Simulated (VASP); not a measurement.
VASP 6.6.1 run: SrZrO$_{3}$

INCAR

```
LREAL = .FALSE.
ISIF = 2
PREC = Accurate
LASPH = .TRUE.
ISMEAR = 0
LCHARG = .FALSE.
NBANDS = 28
GGA = CA
SIGMA = 0.01
LWAVE = .FALSE.
NELM = 59
IBRION = -1
EDIFF = 1E-7
NSW = 0
ENCUT = 520
```

KPOINTS

```
KPOINTS created by Atomic Simulation Environment
0
Monkhorst-Pack
6 6 6
0 0 0
```

POSCAR

```
Sr Zr O
 1.0000000000000000
     4.1476675935041571    0.0000000000000000    0.0000000000000000
     0.0000000000000000    4.1476675935041571    0.0000000000000000
     0.0000000000000000    0.0000000000000000    4.1476675935041571
 Sr  Zr  O
   1   1   3
Cartesian
 -0.0000000000000000  0.0000000000000000  0.0000000000000000
  2.0738337967520790  2.0738337967520790  2.0738337967520790
  2.0738337967520790  2.0738337967520790  0.0000000000000000
  2.0738337967520790  0.0000000000000000  2.0738337967520790
  0.0000000000000000  2.0738337967520790  2.0738337967520790
```

The recommended LDA PAW datasets give the neutral cell 40 valence electrons.

Command

```
mpirun -np 1 vasp_std
```

Problem. How does this run end, and what does it give?

Solution. It converged. Results: gap between bands v and c on the k mesh 3.61 eV; least direct gap on the k mesh 4.06 eV; pressure -5.5 GPa. Band v is the last that the valence electrons fill when counted band by band, and c is the next.

OSZICAR

```
N       E                     dE             d eps       ncg     rms          rms(c)
DAV:   1     0.295466807966E+03    0.29547E+03   -0.22371E+04   560   0.143E+03
DAV:   2    -0.326140231407E+02   -0.32808E+03   -0.31774E+03   700   0.360E+02
DAV:   3    -0.519548950652E+02   -0.19341E+02   -0.19278E+02   888   0.798E+01
DAV:   4    -0.524306981225E+02   -0.47580E+00   -0.47525E+00   820   0.104E+01
DAV:   5    -0.524366743541E+02   -0.59762E-02   -0.59757E-02   780   0.104E+00    0.316E+01
DAV:   6    -0.454232677725E+02    0.70134E+01   -0.36817E+01   708   0.355E+01    0.166E+01
DAV:   7    -0.452375225220E+02    0.18575E+00   -0.26149E+00   732   0.903E+00    0.107E+01
DAV:   8    -0.451660661771E+02    0.71456E-01   -0.35634E-01   648   0.437E+00    0.118E+00
DAV:   9    -0.451589814883E+02    0.70847E-02   -0.70852E-02   784   0.153E+00    0.650E-01
DAV:  10    -0.451586617955E+02    0.31969E-03   -0.11212E-02   800   0.756E-01    0.245E-01
DAV:  11    -0.451585703669E+02    0.91429E-04   -0.11171E-03   716   0.245E-01    0.580E-02
DAV:  12    -0.451585653793E+02    0.49876E-05   -0.14226E-04   744   0.866E-02    0.349E-02
DAV:  13    -0.451585631856E+02    0.21936E-05   -0.13590E-05   748   0.264E-02    0.805E-03
DAV:  14    -0.451585631205E+02    0.65101E-07   -0.14105E-06   820   0.869E-03    0.306E-03
DAV:  15    -0.451585631281E+02   -0.75293E-08   -0.14364E-07   592   0.251E-03
   1 F= -.45158563E+02 E0= -.45158563E+02  d E =-.134010-127
```

The shifted mesh misses Γ, so a band edge there is missed.

On sound settings LDA gives a gap of 3.22 eV on its mesh and a pressure of -5.5 GPa for the intended cell.

Timing: the VASP run behind this (5 atoms in its input) took 18 s (wall time) on one MPI rank of Intel Xeon Platinum 8488C. The host was shared, so the time is rough.
